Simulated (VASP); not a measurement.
Here is the system:

```
CELL_PARAMETERS angstrom
      2.20206    -3.75547     0.00000
      2.20206     3.75547     0.00000
      0.00000     0.00000     4.93281
ATOMIC_POSITIONS crystal
  Se 0.00000 0.22500 0.66667
  Se 0.77500 0.77500 0.00000
  Se 0.23284 0.00784 0.33333
```

The numbers are results of PBE GGA, VASP's PBE PAW potentials (set 64) (plane waves; VASP), not measurements. Settings: 400 eV cut-off, 5×5×4 Γ-centred mesh, Gaussian smearing of 0.050 eV, potentials Se.

What does the run give for the energy per atom (σ→0), pressure, largest force?

| Property | Result |
|---|---|
| energy per atom (σ→0) | -3.487 eV/atom |
| pressure | 2.92 GPa |
| largest force | 0.526 eV/Å |

Total energies compare only between runs with the same potentials, cut-off and functional.

The compound is Se in the trig structure. The cell was not relaxed at this level, atoms are displaced from their ideal sites.
